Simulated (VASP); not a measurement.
A convergence study with VASP on PtSe2 (1T layered): one setting is varied, all else stays as given below, so the limit is that of these other settings. ε∞ is the independent-particle value. Bulk PtSe2 is a semimetal in PBE, so this is only the interband part, without the free carriers' (Drude) share, and it hangs on the k-mesh, held here at a coarse 6×6×4: the study shows convergence with the band count, not a converged dielectric constant.

```
PtSe2
1.0
    1.86500    -3.23027     0.00000
    1.86500     3.23027     0.00000
    0.00000     0.00000     5.08000
Pt Se
1 2
Direct
  0.00000   0.00000   0.00000
  0.33333   0.66667   0.25500
  0.66667   0.33333   0.74500
```

These are PBE GGA, VASP's PBE PAW potentials (set 64) (plane waves; VASP 6.6.1) values and carry that method's errors. The tightest run used: 550 eV cut-off, 6×6×4 Γ-centred mesh, Gaussian smearing of 0.050 eV, potentials Pt Se.

The settings run are NBANDS = 12; NBANDS = 13; NBANDS = 15; NBANDS = 19; NBANDS = 27; NBANDS = 43; NBANDS = 75; NBANDS = 139. From which on does the mean ε∞ stay within 0.3  of the tightest run?

From NBANDS = 27 on: it is off by 0.13 there and by no more than 0.3 in any finer run, while NBANDS = 19 is off by 0.45.
```json
[
 {"setting": "NBANDS = 12", "E (eV/atom)": "-4.7390", "mean ε∞": "24.20", "largest force (eV/Å)": "0.183", "bands": "12", "difference judged ()": "9.68"},
 {"setting": "NBANDS = 13", "E (eV/atom)": "-4.7393", "mean ε∞": "31.07", "largest force (eV/Å)": "0.202", "bands": "13", "difference judged ()": "2.80"},
 {"setting": "NBANDS = 15", "E (eV/atom)": "-4.7393", "mean ε∞": "32.78", "largest force (eV/Å)": "0.202", "bands": "15", "difference judged ()": "1.09"},
 {"setting": "NBANDS = 19", "E (eV/atom)": "-4.7393", "mean ε∞": "33.43", "largest force (eV/Å)": "0.202", "bands": "19", "difference judged ()": "0.45"},
 {"setting": "NBANDS = 27", "E (eV/atom)": "-4.7393", "mean ε∞": "33.75", "largest force (eV/Å)": "0.202", "bands": "27", "difference judged ()": "0.13"},
 {"setting": "NBANDS = 43", "E (eV/atom)": "-4.7393", "mean ε∞": "33.84", "largest force (eV/Å)": "0.202", "bands": "43", "difference judged ()": "0.04"},
 {"setting": "NBANDS = 75", "E (eV/atom)": "-4.7393", "mean ε∞": "33.90", "largest force (eV/Å)": "0.202", "bands": "75", "difference judged ()": "0.03"},
 {"setting": "NBANDS = 139", "E (eV/atom)": "-4.7393", "mean ε∞": "33.88", "largest force (eV/Å)": "0.202", "bands": "139", "difference judged ()": "0.00"}
]
```

VASP warned of too few bands at NBANDS = 12; NBANDS = 13.

Left out are rungs that failed or repeat a setting and relaxations that didn't move; long series are thinned to 24 rows.

The compound is PtSe2 in the 1T layered structure. The cell was not relaxed at this level, forces remain on its atoms.
